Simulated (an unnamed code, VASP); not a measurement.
# Cross-check of Ta45Te (Te/Ta(100)) between VASP and the unnamed code, part 2 of 2

Aim: how closely do two programs agree when they are given the same cell, functional and k mesh? Of the first pair: The structure shown is the start of the unnamed-code relaxation below; VASP solves that cell, so the two are compared at the walk's first step.

VASP 6.6.1 and the unnamed code.

So far. Step 4 (Comparison): The forces differ by 2.6 meV/Å r.m.s., which is 0.6 % of the r.m.s. force of 0.467 eV/Å (both taken over all components). Where the cell holds vacuum, a pressure given here is an average over it and none of the material.

**5. The unnamed code: relaxation, RPBE**

This run makes the geometry at which the two programs are then compared.

The structure compared here is the end of the unnamed-code relaxation.

This is the run of step 2 again, met here at its other cell.

**6. VASP: single point, RPBE, relaxed atoms in a fixed cell, pair 2**

The same cell, functional, mesh and smearing now go to VASP, with its own data sets.

Input file INCAR:

```
SYSTEM = Ta45Te
PREC = Accurate
ENCUT = 400
EDIFF = 1E-06
NELM = 120
ISMEAR = -1
SIGMA = 0.1
LREAL = Auto
ALGO = Normal
GGA = RP
NBANDS = 296
LASPH = .TRUE.
LORBIT = 11
LWAVE = .FALSE.
LCHARG = .FALSE.
ISIF = 2
LDIPOL = .TRUE.
IDIPOL = 3
DIPOL = 0.5 0.5 0.464
LVHAR = .TRUE.
GGA_COMPAT = .FALSE.
NELMDL = -8
KPAR = 2
```

Input file POSCAR:

```
Ta45Te
1.0
    9.9300000000      0.0000000000      0.0000000000
    0.0000000000      9.9300000000      0.0000000000
    0.0000000000      0.0000000000     26.7582090927
Ta Te
45 1
Direct
    0.0000000000      0.0000000000      0.3363453798
    0.1666666667      0.1666666667      0.3981955580
    0.0011085942      0.0011085942      0.4618184898
    0.1666666667      0.1666666667      0.5266923464
    0.9930435124      0.9930435124      0.5820535416
    0.0000000000      0.3333333333      0.3363453798
    0.1666666667      0.5000000000      0.3981955580
    0.0011085942      0.3322247391      0.4618184898
    0.1666666667      0.4999668344      0.5258724377
    0.9930435124      0.3402898210      0.5820535416
    0.0000000000      0.6666666667      0.3363453798
    0.1666666667      0.8333333333      0.3981955580
    0.0007562344      0.6666666667      0.4611613980
    0.1666666667      0.8333664990      0.5258724377
    0.9977028133      0.6666666667      0.5800635190
    0.3333333333      0.0000000000      0.3363453798
    0.5000000000      0.1666666667      0.3981955580
    0.3322247391      0.0011085942      0.4618184898
    0.4999668344      0.1666666667      0.5258724377
    0.3402898210      0.9930435124      0.5820535416
    0.3333333333      0.3333333333      0.3363453798
    0.5000000000      0.5000000000      0.3981955580
    0.3322247391      0.3322247391      0.4618184898
    0.5010421888      0.5010421888      0.5239664218
    0.3402898210      0.3402898210      0.5820535416
    0.3333333333      0.6666666667      0.3363453798
    0.5000000000      0.8333333333      0.3981955580
    0.3325770990      0.6666666667      0.4611613980
    0.5010421888      0.8322911446      0.5239664218
    0.3356305201      0.6666666667      0.5800635190
    0.6666666667      0.0000000000      0.3363453798
    0.8333333333      0.1666666667      0.3981955580
    0.6666666667      0.0007562344      0.4611613980
    0.8333664990      0.1666666667      0.5258724377
    0.6666666667      0.9977028133      0.5800635190
    0.6666666667      0.3333333333      0.3363453798
    0.8333333333      0.5000000000      0.3981955580
    0.6666666667      0.3325770990      0.4611613980
    0.8322911446      0.5010421888      0.5239664218
    0.6666666667      0.3356305201      0.5800635190
    0.6666666667      0.6666666667      0.3363453798
    0.8333333333      0.8333333333      0.3981955580
    0.6666666667      0.6666666667      0.4608784828
    0.8322911446      0.8322911446      0.5239664218
    0.6666666667      0.6666666667      0.5794619494
    0.1666666667      0.1666666667      0.6434082276
```

Input file KPOINTS:

```
Automatic mesh
0
Gamma
3 3 1
0 0 0
```

The projector-augmented-wave data sets are Ta_pv and Te (PBE family, release 64).

On the command line:

```sh
> mpirun -np 8 vasp_std
```

The program printed:

```text
[banner, memory and clock lines left out]
running    8 mpi-ranks, on    1 nodes
[...]
[... a notice as in an earlier step ...]

 [... a notice as in an earlier step ...]

 LDA part: xc-table for (Slater+PW92), standard interpolation
 POSCAR, INCAR and KPOINTS ok, starting setup
[...]
entering main loop
       N       E                     dE             d eps       ncg     rms          rms(c)
DAV:   1     0.374138519641E+04    0.37414E+04   -0.25056E+05  2264   0.119E+03
DAV:   2    -0.299007496621E+03   -0.40404E+04   -0.39531E+04  2032   0.348E+02
DAV:   3    -0.525492416318E+03   -0.22648E+03   -0.21636E+03  2216   0.674E+01
DAV:   4    -0.540470302449E+03   -0.14978E+02   -0.14588E+02  2376   0.134E+01
[...]
DAV:  38    -0.485667302983E+03   -0.17482E-05   -0.98817E-08  1064   0.422E-04    0.440E-04
DAV:  39    -0.485667304418E+03   -0.14357E-05   -0.94349E-08  1104   0.345E-04    0.287E-04
DAV:  40    -0.485667305200E+03   -0.78153E-06   -0.52933E-08  1024   0.238E-04
   1 F= -.48566731E+03 E0= -.48492304E+03  d E =-.148853E+01
```

Hardware: 8 MPI ranks of AMD EPYC 7R43 (Zen 3), shared host.

From OUTCAR (step 6):

```text
  Total      -20.5224023    -20.5224023    -17.6470327      0.0000000      0.0000000      0.0000000
  in kB      -12.4618707    -12.4618707    -10.7158526      0.0000000      0.0000000      0.0000000
  external PRESSURE =     -11.8798647 kB  Pullay stress =       0.0000000 kB

 POSITION                                       TOTAL-FORCE (eV/Angst)
 -----------------------------------------------------------------------------------
      0.00000      0.00000      9.00000        -0.029928     -0.029928      1.166539
      1.65500      1.65500     10.65500         0.000000     -0.000000     -1.035549
      0.01101      0.01101     12.35744         0.000078      0.000078     -0.001615
      1.65500      1.65500     14.09334         0.000000     -0.000000     -0.004136
      9.86092      9.86092     15.57471        -0.001898     -0.001898      0.003780
      0.00000      3.31000      9.00000        -0.029928      0.029928      1.166539
      1.65500      4.96500     10.65500         0.000000     -0.062494     -1.147148
      0.01101      3.29899     12.35744         0.000078     -0.000078     -0.001615
      1.65500      4.96467     14.07140         0.000000     -0.004004      0.005568
      9.86092      3.37908     15.57471        -0.001898      0.001898      0.003780
      0.00000      6.62000      9.00000        -0.015249     -0.000000      1.162667
      1.65500      8.27500     10.65500         0.000000      0.062494     -1.147148
      0.00751      6.62000     12.33985         0.000014     -0.000000     -0.000016
      1.65500      8.27533     14.07140         0.000000      0.004004      0.005568
[...]
-----------------------------------------------------------------------------------
    total drift:                               -0.000122     -0.000122      0.005941

  FREE ENERGIE OF THE ION-ELECTRON SYSTEM (eV)
  ---------------------------------------------------
  free  energy   TOTEN  =      -485.6673051997 eV

  energy  without entropy=     -484.1787762589  energy(sigma->0) =     -484.92304073

[... 1 part as in an earlier step ...]

[... 1 further part left out ...]
[key lines of the parts left out:]
E-fermi :  -0.5264
```

**7. Differences**

What differs besides the data sets and the points named for the pairs above, as far as they apply: the data sets hold 601 valence electrons in the unnamed code (on its default PAW (the set named soft_2) files) and 501 in VASP. Total energies have different zeros and are not compared.

Both answers:

| quantity | unnamed code | VASP | difference |
| --- | --- | --- | --- |
| work function, lower of the two faces (eV) | 3.69 | 3.69 | 0.00 |
| work function, higher of the two faces (eV) | 3.84 | 3.84 | 0.00 |

Forces on 8 of the 46 atoms, those with the largest forces and the largest differences (eV/Å; atoms numbered as in POSCAR):

| atom | unnamed code x, y, z | VASP x, y, z |
| --- | --- | --- |
| Ta1 | -0.030, -0.030, 1.165 | -0.030, -0.030, 1.167 |
| Ta2 | 0.000, 0.000, -1.028 | 0.000, 0.000, -1.036 |
| Ta16 | 0.030, -0.030, 1.165 | 0.030, -0.030, 1.167 |
| Ta21 | 0.030, 0.030, 1.165 | 0.030, 0.030, 1.167 |
| Ta22 | -0.073, -0.073, -1.212 | -0.073, -0.073, -1.219 |
| Ta27 | -0.073, 0.073, -1.212 | -0.073, 0.073, -1.219 |
| Ta37 | 0.073, -0.073, -1.212 | 0.073, -0.073, -1.219 |
| Ta42 | 0.073, 0.073, -1.212 | 0.073, 0.073, -1.219 |

The forces differ by 2.4 meV/Å r.m.s., which is 0.6 % of the r.m.s. force of 0.421 eV/Å (both taken over all components). Where the cell holds vacuum, a pressure given here is an average over it and none of the material.

**8. What came out**

| Property | Result |
| --- | --- |
| r.m.s. force difference (single point, RPBE, start cell, pair 1) | 0.56 % of the r.m.s. force |
| r.m.s. force difference (single point, RPBE, relaxed atoms in a fixed cell, pair 2) | 0.56 % of the r.m.s. force |

The r.m.s. force difference is 0.56 % of the r.m.s. force (single point, RPBE, relaxed atoms in a fixed cell, pair 2), within the 3 % picked in this series as the mark of a large difference. The data sets hold unlike numbers of valence electrons (601 in the unnamed code and 501 in VASP), so part of the differences may come from the potentials. How closely two codes agree says nothing of how well the functional describes the real material.

[Lines on the potential files, build, host, timing and source positions are cut from VASP's logs without a mark.]

[Logs are printed without paths, hosts, clocks, repeated set-up lines and the standing remarks that a program may print on its own settings, such as how far it seeks lower states.]

[Hosts, paths, dates, database ids (printed as entryN), source tags and the programs' standing remarks are cut or masked in the printed files.]

[VASP runs that did not converge can be left out without a line of their own.]
